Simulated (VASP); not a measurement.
```
CELL_PARAMETERS angstrom
     -1.59356     1.59356     1.59356
      1.59356    -1.59356     1.59356
      1.59356     1.59356    -1.59356
ATOMIC_POSITIONS crystal
  W  0.00000 0.00000 0.00000
```

The numbers are results of PBE GGA, VASP's PBE PAW potentials (set 64) (plane waves; VASP), not measurements. Numerical set-up: 480 eV cut-off, 20×20×20 Γ-centred mesh, first-order Methfessel-Paxton smearing of 0.10 eV, potentials W_sv.

Stress in GPa, positive for a compressed cell; the cube axes lie along x, y and z, and the ions stay on their sites.

| strain | σxx | σyy | σzz |
|---|---|---|---|
| none | -0.61 | -0.61 | -0.61 |
| εzz = +0.5 % | -1.54 | -1.54 | -3.24 |
| εzz = -0.5 % | 0.35 | 0.35 | 2.13 |
| εzz = +1.0 % | -2.45 | -2.45 | -5.77 |
| εzz = -1.0 % | 1.34 | 1.34 | 4.99 |
| εzz = +1.5 % | -3.33 | -3.33 | -8.20 |
| εzz = -1.5 % | 2.36 | 2.36 | 7.96 |
| εzz = +2.0 % | -4.18 | -4.18 | -10.52 |
| εzz = -2.0 % | 3.42 | 3.42 | 11.00 |

**Question.** Fit C11 and C12 to these rows, and predict the stress for εzz = -3.0 %.

**Answer.** Least squares on Δσ_i = −C11 ε_i − C12 (ε_j + ε_k) over all components shown gives C11 = 538 GPa and C12 = 190 GPa, and so σxx, σyy, σzz = 5.08, 5.08, 15.53 GPa. The run gave 5.68, 5.68, 17.24 GPa; the difference holds the non-linear terms and numerical noise.

Left out are shears, moved atoms, failed runs and, from the fit, strains over 2.5 %.

The compound is W in the bcc structure.
